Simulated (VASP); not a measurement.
# Sn2Ru (I4/mmm) in VASP: notebook

Runs on Sn2Ru. Level: PBEsol. Tasks: single point.

All numbers are computed with VASP 6.6.1; they aren't measurements. Logs are shortened: lines on timing, memory, paths and dates and some standing lists are left out, and cuts for length are marked.

## 1. The cell of the first run

The structure is tetragonal, space group I4/mmm (No. 139). The conventional cell has a = 3.158 Å, b = 3.158 Å, c = 12.022 Å, α = 90.00°, β = 90.00°, γ = 90.00°. Ru (site symmetry 4/mmm) has 8 Sn at 2.78 Å and 4 Ru at 3.16 Å within 3.7 Å. Within 3.7 Å of Sn (site symmetry 4mm) lie 4 Ru at 2.78 Å and 9 Sn at 3.16 to 3.50 Å.

## 2. Single point, PBEsol

File INCAR:

```
SYSTEM = Sn2Ru
PREC = Accurate ; ENCUT = 520
EDIFF = 1E-7 ; ISMEAR = 0
SIGMA = 0.05 ; LREAL = .FALSE.
LASPH = .TRUE. ; NELM = 80
ALGO = Fast ; ISIF = 2
LWAVE = .FALSE. ; LCHARG = .FALSE.
GGA = PS ; NBANDS = 28
```

File KPOINTS:

```
Automatic mesh
0
G
  12 12 12
  0 0 0
```

File POSCAR:

```
Sn2Ru
1.0
   -1.5789888280      1.5789888280      6.0109680368
    1.5789888280     -1.5789888280      6.0109680368
    1.5789888280      1.5789888280     -6.0109680368
Ru Sn
1 2
Direct
    0.0000000000      0.0000000000      0.0000000000
    0.3621263519      0.3621263519      0.0000000000
    0.6378736481      0.6378736481      0.0000000000
```

Potentials or basis: VASP PAW PBE potentials, release 64 (Ru_pv, Sn_d).

Run with:

```
$ cat potpaw_PBE.64/Ru_pv/POTCAR potpaw_PBE.64/Sn_d/POTCAR > POTCAR
$ mpirun -np 1 vasp_std > vasp.out
```

OUTCAR:

```text
SYSTEM = Sn2Ru
   PREC = Accurate
   ENCUT = 520
   EDIFF = 1E-7
   ISMEAR = 0
   LREAL = .FALSE.
   LASPH = .TRUE.
   NELM = 80
   ISIF = 2
   GGA = PS

 ion  position               nearest neighbor table
   1  0.000  0.000  0.000-   3 2.78   3 2.78   3 2.78   2 2.78   3 2.78   2 2.78   2 2.78   2 2.78

   2  0.362  0.362  0.000-   1 2.78   1 2.78   1 2.78   1 2.78   3 3.32   3 3.50   3 3.50   3 3.50
                             3 3.50
   3  0.638  0.638  0.000-   1 2.78   1 2.78   1 2.78   1 2.78   2 3.32   2 3.50   2 3.50   2 3.50
                             2 3.50

  LATTYP: Found a body centered tetragonal cell.
 ALAT       =     3.1579776560
 C/A-ratio  =     3.8068464641

  Lattice vectors:

 A1 = (  -1.5789888280,   1.5789888280,   6.0109680368)
 A2 = (   1.5789888280,  -1.5789888280,   6.0109680368)
 A3 = (   1.5789888280,   1.5789888280,  -6.0109680368)

Analysis of symmetry for initial positions (statically):
=====================================================================
 Subroutine PRICEL returns:
 Original cell was already a primitive cell.

 Routine SETGRP: Setting up the symmetry group for a
 body centered tetragonal supercell.

 Subroutine GETGRP returns: Found 16 space group operations
 (whereof 16 operations were pure point group operations)
 out of a pool of 16 trial point group operations.

The static configuration has the point symmetry D_4h.

Analysis of symmetry for dynamics (positions and initial velocities):
=====================================================================
 Subroutine PRICEL returns:
 Original cell was already a primitive cell.

 Routine SETGRP: Setting up the symmetry group for a
 body centered tetragonal supercell.

 Subroutine GETGRP returns: Found 16 space group operations
 (whereof 16 operations were pure point group operations)
 out of a pool of 16 trial point group operations.

The dynamic configuration has the point symmetry D_4h.

 Subroutine INISYM returns: Found 16 space group operations
 (whereof 16 operations are pure point group operations),
 and found     1 'primitive' translations

----------------------------------------------------------------------------------------

                                     Primitive cell

  volume of cell :      59.9463

  direct lattice vectors                    reciprocal lattice vectors
    -1.578988828  1.578988828  6.010968037     0.000000000  0.316658352  0.083181277
     1.578988828 -1.578988828  6.010968037     0.316658352  0.000000000  0.083181277
     1.578988828  1.578988828 -6.010968037     0.316658352  0.316658352  0.000000000

  length of vectors
     6.412343423  6.412343423  6.412343423     0.327401339  0.327401339  0.447822536
[... 81 lines left out ...]
   ENCUT  =  520.0 eV  38.22 Ry    6.18 a.u.  11.92 11.92 11.92*2*pi/ulx,y,z
   NELM   =     80;   NELMIN=  2; NELMDL= -5     # of ELM steps
   EDIFF  = 0.1E-06   stopping-criterion for ELM
   LREAL  =      F    real-space projection
   EDIFFG = 0.1E-05   stopping-criterion for IOM
   NSW    =      0    number of steps for IOM
   IBRION =     -1    ionic relax: 0-MD 1-quasi-New 2-CG
   NFREE  =      0    steps in history (QN), initial steepest desc. (CG)
   ISIF   =      2    stress and relaxation
   ISYM   =      2    0-nonsym 1-usesym 2-fastsym
   POTIM  = 0.5000    time-step for ionic-motion
   TEBEG  =    0.0;   TEEND  =   0.0 temperature during run
   PSTRESS=    0.0 pullay stress
   NELECT =      42.0000    total number of electrons
   NUPDOWN=      -1.0000    fix difference up-down
   EMIN   =  10.00;   EMAX   =-10.00  energy-range for DOS
   EFERMI =   0.00;   METHOD = LEGACY
   ISMEAR =     0;   SIGMA  =   0.05  broadening in eV -4-tet -1-fermi 0-gaus
   EFERMI_NEDOS =   21; number of points for ismear=-14 and -15
   IALGO  =     68    algorithm
   IMIX   =      4    mixing-type and parameters
     AMIX     =   0.40;   BMIX     =  1.00
     AMIX_MAG =   1.60;   BMIX_MAG =  1.00
  volume/ion in A,a.u.               =      19.98       134.85
  Fermi-wavevector in a.u.,A,eV,Ry     =   1.454020  2.747700 28.765091  2.114175
  Thomas-Fermi vector in A             =   2.571219
   LORBIT       =      0    0 simple, 1 ext, 2 COOP (PROOUT), +10 PAW based schemes
   GGA     = PS    functional components
   LHFCALC =     F    Hartree Fock is set to
   AEXX    =    0.0000 exact exchange contribution
   IVDW    =     0    specifies the selected vdW correction
   LEPSILON=     F    determine dielectric tensor
   LRPA    =     F    only Hartree local field effects (RPA)
 non-spin polarized calculation
 RMM-DIIS sequential band-by-band and
 Gauss-broadening in eV      SIGMA  =   0.05
  energy-cutoff  :      520.00
  volume of cell :       59.95
 maximum number of plane-waves:      1644
   NGX = 23   NGY = 23   NGZ = 23

 number of electron      41.9999995 magnetization

 Free energy of the ion-electron system (eV)
  ---------------------------------------------------
  ext. energy  EPLUGINS =         0.00000000
  ---------------------------------------------------
  free energy    TOTEN  =       -18.63437947 eV

  energy without entropy =      -18.63223501  energy(sigma->0) =      -18.63330724

 E-fermi :  10.0902     XC(G=0): -11.9277

 val. band max:       10.0893082381   @ k =  -0.4167   0.5000   0.0833
 cond. band min:      10.0932528568   @ k =   0.4167   0.2500   0.0833
 fundamental gap:      0.0039446187
 Fermi energy:        10.0902401881

 k-point     1 :       0.0000    0.0000    0.0000
  band No.  band energies     occupation
      1     -31.8981      2.00000
      2     -31.8981      2.00000
      3     -31.7926      2.00000
      4     -11.1694      2.00000
      5     -11.1555      2.00000
      6     -11.0170      2.00000
[... 733 lines left out ...]
     27      17.4592      0.00000
     28      18.9189      0.00000

 [... further k-points ...]
[... 5 lines left out ...]
  --------------------------------------------------------------------------------------
  -------------------------------------------------------------------------------------
  Total        0.0057656      0.0057656      0.0230394      0.0000000      0.0000000      0.0000000
  in kB        0.1540968      0.1540968      0.6157698      0.0000000      0.0000000      0.0000000
  external PRESSURE =       0.3079878 kB  Pullay stress =       0.0000000 kB

 VOLUME and BASIS-vectors are now :
 -----------------------------------------------------------------------------
  energy-cutoff  :      520.00
  volume of cell :       59.95
      direct lattice vectors                 reciprocal lattice vectors
    -1.578988828  1.578988828  6.010968037     0.000000000  0.316658352  0.083181277
     1.578988828 -1.578988828  6.010968037     0.316658352  0.000000000  0.083181277
     1.578988828  1.578988828 -6.010968037     0.316658352  0.316658352  0.000000000

 POSITION                                       TOTAL-FORCE (eV/Angst)
 -----------------------------------------------------------------------------------
      0.00000      0.00000      0.00000        -0.000000     -0.000000     -0.000000
      0.00000      0.00000      4.35346        -0.000000     -0.000000     -0.009949
      0.00000      0.00000      7.66848         0.000000      0.000000      0.009949
 -----------------------------------------------------------------------------------
    total drift:                               -0.000000     -0.000000      0.000000

  FREE ENERGIE OF THE ION-ELECTRON SYSTEM (eV)
  ---------------------------------------------------
  free  energy   TOTEN  =       -18.6343794662 eV

  energy  without entropy=      -18.6322350077  energy(sigma->0) =      -18.63330724
```

OSZICAR:

```text
N       E                     dE             d eps       ncg     rms          rms(c)
DAV:   1     0.445314826374E+03    0.44531E+03   -0.21868E+04  9540   0.238E+03
DAV:   2     0.249405552848E+02   -0.42037E+03   -0.41138E+03  9200   0.573E+02
DAV:   3    -0.175033667693E+02   -0.42444E+02   -0.41559E+02  9976   0.167E+02
DAV:   4    -0.190651006200E+02   -0.15617E+01   -0.15548E+01 10772   0.334E+01
[... 11 lines left out ...]
RMM:  16    -0.186343799817E+02    0.70581E-07   -0.14539E-06 12542   0.688E-03    0.153E-02
RMM:  17    -0.186343797846E+02    0.19711E-06   -0.15307E-07  7314   0.324E-03    0.123E-02
RMM:  18    -0.186343796626E+02    0.12206E-06   -0.70556E-08  6188   0.242E-03    0.100E-02
RMM:  19    -0.186343795126E+02    0.14997E-06   -0.88516E-08  5904   0.270E-03    0.719E-03
RMM:  20    -0.186343794662E+02    0.46352E-07   -0.39661E-08  5912   0.176E-03
   1 F= -.18634379E+02 E0= -.18633307E+02  d E =-.214446E-02
```

stdout:

```text
POSCAR found type information on POSCAR RuSn
 POSCAR found :  2 types and       3 ions
[... 29 lines left out ...]
 num prob  num prob  num prob  num prob  num prob  num prob  num prob  num prob  num prob WARNING in EDDRMM: call to ZHEGV failed, returncode =   6  3     18
 num prob  num prob  num prob  num prob  num prob  num prob  num prob  num prob  num prob  num prob  num prob  num prob  num prob  num prob  num prob  num prob  num prob  num prob  num prob  num prob  num prob  num prob  num prob  num prob  num prob  num prob  num prob  num prob  num prob  num prob  num prob  num prob  num prob  num prob  num prob  num prob  num prob  num prob  num prob  num prob  num prob  num prob  num prob  num prob RMM:  20    -0.186343794662E+02    0.46352E-07   -0.39661E-08  5912   0.176E-03
```

Wall time 17 min (1 thread of Intel Xeon Platinum 8488C (Sapphire Rapids), shared host); peak memory 0.49 GiB.

What came out:

| Quantity | Value |
| --- | --- |
| Free energy | -18.6344 eV |
| Pressure | 0.0 GPa |
| Largest force | 0.010 eV/Å |
| Band gap on the k mesh | zero (bands 21 and 22 overlap by 1.46 eV) |

Forces in eV/Å, atoms in the order of the input:
```
Ru   0.000  0.000  0.000
Sn   0.000  0.000 -0.010
Sn   0.000  0.000  0.010
```

Levels at points of the mesh, in eV from the Fermi level:
```csv
k point,band 19,band 20,band 21,band 22,band 23,band 24
"(0.00, 0.00, 0.00)",-1.33,-0.89,-0.26,5.13,5.17,5.17
"(0.50, 0.00, 0.00)",-1.63,-0.98,-0.70,-0.13,1.14,4.43
"(0.50, 0.50, 0.00)",-1.73,-1.53,-0.43,0.71,1.33,2.87
"(0.50, 0.50, 0.50)",-1.25,-1.01,-0.26,2.12,3.92,3.92
```

Caveat: the PAW data sets were made with another functional, which shifts forces and pressure a little; spin-orbit coupling is left out, which moves the levels of the heavy elements.

## 3. Single point, PBEsol (20.38 Å³/atom)

This run uses another cell than the first one, of 20.38 Å³/atom.

File INCAR:

```
SYSTEM = Sn2Ru
PREC = Accurate
ENCUT = 520
EDIFF = 1E-6
ISMEAR = 0
SIGMA = 0.05
LREAL = .False.
LASPH = .True.
NELM = 80
ALGO = Fast
ISIF = 2
LWAVE = .False.
LCHARG = .True.
GGA = PS
LELF = .True.
LVHAR = .True.
NBANDS = 28
```

File KPOINTS:

```
regular mesh
0
Gamma
  12 12 12
  0 0 0
```

File POSCAR:

```
Sn2Ru
1.0
   -1.5839708479      1.5839708479      6.0926795416
    1.5839708479     -1.5839708479      6.0926795416
    1.5839708479      1.5839708479     -6.0926795416
Ru Sn
1 2
Direct
    0.0000000000      0.0000000000      0.0000000000
    0.3636038802      0.3636038802      0.0000000000
    0.6363961198      0.6363961198      0.0000000000
```

Potentials or basis: VASP PAW PBE potentials, release 64 (Ru_pv, Sn_d).

Run with:

```
$ cat potpaw_PBE.64/Ru_pv/POTCAR potpaw_PBE.64/Sn_d/POTCAR > POTCAR
$ mpirun -np 1 vasp_std > vasp.out
```

Wall time 17 min (1 thread of Intel Xeon Platinum 8488C (Sapphire Rapids), shared host); peak memory 0.5 GiB.

The run converged. Its results:

```yaml
Free_energy: -18.6292 eV
Pressure: -1.4 GPa
Largest_force: 0.016 eV/Å
Band_gap_on_the_k_mesh: zero (bands 21 and 22 overlap by 1.46 eV)
```

Forces in eV/Å, atoms in the order of the input:
```
Ru   0.000  0.000  0.000
Sn   0.000  0.000 -0.016
Sn   0.000  0.000  0.016
```

Levels at points of the mesh, in eV from the Fermi level:
```csv
k point,band 17,band 18,band 19,band 20,band 21,band 22,band 23,band 24,band 25,band 26
"(0.00, 0.00, 0.00)",-3.02,-1.29,-1.29,-0.88,-0.25,4.83,5.11,5.11,6.34,6.34
"(0.50, 0.00, 0.00)",-3.76,-2.45,-1.60,-0.97,-0.69,-0.20,1.11,4.35,7.88,8.02
"(0.50, 0.50, 0.00)",-3.09,-2.84,-1.74,-1.45,-0.44,0.71,1.41,2.92,3.72,4.06
"(0.50, 0.50, 0.50)",-3.02,-1.23,-1.23,-1.02,-0.25,1.94,3.98,3.98,8.67,8.68
```

Caveat: the PAW data sets were made with another functional, which shifts forces and pressure a little; spin-orbit coupling is left out, which moves the levels of the heavy elements.

## 4. Single point, PBEsol (20.78 Å³/atom)

This run uses another cell than the first one, of 20.78 Å³/atom.

File INCAR:

```
PREC = Accurate
ENCUT = 520
EDIFF = 1E-6
ISMEAR = 0
SIGMA = 0.05
LREAL = F
LASPH = T
NELM = 60
ALGO = Fast
ISIF = 2
LWAVE = F
LCHARG = T
GGA = PS
LELF = T
LVHAR = T
NBANDS = 28
```

File KPOINTS:

```
regular mesh
0
Gamma
  12 12 12
```

File POSCAR:

```
Sn2Ru
1.0
   -1.5873532735      1.5873532735      6.1856976506
    1.5873532735     -1.5873532735      6.1856976506
    1.5873532735      1.5873532735     -6.1856976506
Ru Sn
1 2
Direct
    0.0000000000      0.0000000000      0.0000000000
    0.3652169078      0.3652169078      0.0000000000
    0.6347830922      0.6347830922      0.0000000000
```

Run with:

```
$ cat potpaw_PBE.64/Ru_pv/POTCAR potpaw_PBE.64/Sn_d/POTCAR > POTCAR
$ mpirun -np 1 vasp_std > vasp.out
```

Wall time 19 min (1 thread of Intel Xeon Platinum 8488C (Sapphire Rapids), shared host); peak memory 0.53 GiB.

Results (log left out):

| Property | Result |
| --- | --- |
| Free energy | -18.6142 eV |
| Pressure | -2.5 GPa |
| Largest force | 0.010 eV/Å |
| Band gap on the k mesh | zero (bands 21 and 22 overlap by 1.45 eV) |

Forces in eV/Å, atoms in the order of the input:
```
Ru   0.000  0.000  0.000
Sn   0.000  0.000 -0.010
Sn   0.000  0.000  0.010
```

Stress tensor (GPa, compression positive):
```
-2.58  0.00  0.00
 0.00 -2.58  0.00
 0.00  0.00 -2.49
```

Levels at points of the mesh, in eV from the Fermi level:
```
           k point  band 17  band 18  band 19  band 20  band 21  band 22  band 23  band 24  band 25  band 26
(0.00, 0.00, 0.00)    -2.98    -1.26    -1.26    -0.89    -0.23     4.51     5.05     5.05     6.43     6.43
(0.50, 0.00, 0.00)    -3.65    -2.39    -1.58    -0.97    -0.67    -0.28     1.09     4.26     7.80     7.89
(0.50, 0.50, 0.00)    -3.07    -2.72    -1.75    -1.38    -0.45     0.71     1.48     2.98     3.62     4.04
(0.50, 0.50, 0.50)    -2.98    -1.21    -1.21    -1.04    -0.23     1.75     4.05     4.05     8.53     8.53
```

Caveat: the PAW data sets were made with another functional, which shifts forces and pressure a little; spin-orbit coupling is left out, which moves the levels of the heavy elements.

## 5. Overview

| cell | further INCAR settings | gap on the mesh (eV) | pressure (GPa) | largest force (eV/Å) |
| --- | --- | --- | --- | --- |
| a = 6.412 Å, angles 151.5, 151.5, 40.8°, 3 atoms, atomic positions A | ALGO = Fast; EDIFF = 1e-07; NBANDS = 28 | none | 0.0 | 0.01 |
| a = 6.491 Å, angles 151.8, 151.8, 40.4°, 3 atoms, atomic positions B | ALGO = Fast; EDIFF = 1e-06; NBANDS = 28 | none | -1.4 | 0.02 |
| a = 6.580 Å, angles 152.1, 152.1, 39.9°, 3 atoms, atomic positions C | ALGO = Fast; EDIFF = 1e-06; NBANDS = 28 | none | -2.5 | 0.01 |

Alike in all rows: task single point; level PBEsol; potentials or basis VASP PAW PBE potentials, release 64 (Ru_pv, Sn_d); no spin polarisation; k mesh 12 × 12 × 12; cutoff (eV) 520; smearing gaussian 0.05 eV.

Caveats: the PAW data sets were made with another functional, which shifts forces and pressure a little; spin-orbit coupling is left out, which moves the levels of the heavy elements.

Total energies depend on the potentials used, so only differences within one code and one set of settings carry meaning.
